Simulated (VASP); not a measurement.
Method: PBEsol GGA, VASP's PBE PAW potentials (set 64) (plane waves; VASP).

A VASP calculation is set up with these files.

**INCAR**
```
ALGO = Normal
EDIFF = 1E-6
EDIFFG = -0.02
ENCUT = 500
GGA = PS
IBRION = 2
ISIF = 3
ISMEAR = 1
LASPH = .True.
LCHARG = .False.
LMAXMIX = 4
LREAL = .False.
LWAVE = .False.
NELM = 100
NSW = 40
PREC = Accurate
PSTRESS = 450
SIGMA = 0.1
SYSTEM = V3Si
```

### POSCAR
```
V3Si
1
    4.4135637451     0.0000000000    -0.0000000000
    0.0000000000     4.4135637451    -0.0000000000
    0.0000000000    -0.0000000000     4.4135637451
V Si
6 2
Direct
  0.2500000000   0.0000000000   0.5000000000
  0.5000000000   0.2500000000   0.0000000000
  0.5000000000   0.7500000000   1.0000000000
  0.7500000000   1.0000000000   0.5000000000
  1.0000000000   0.5000000000   0.7500000000
  1.0000000000   0.5000000000   0.2500000000
  0.5000000000   0.5000000000   0.5000000000
  1.0000000000   1.0000000000   0.0000000000
```

### KPOINTS
```
kpoints
0
G
  7 7 7
```

POTCAR, in this order: V_sv Si (PBE.64 set). Program: vasp_std.

Q: What will the output report for the number of irreducible k-points (NKPTS), largest plane-wave count, number of space-group operations, FFT grid (NGX, NGY, NGZ)?

A: 
number of irreducible k-points (NKPTS): 20
largest plane-wave count: 2224
number of space-group operations: 48
FFT grid (NGX, NGY, NGZ): 32 × 32 × 32

The compound is V3Si in the A15 structure. It was relaxed first under an external pressure of 45 GPa. The run is not spin-polarised, so no magnetic state was tried.
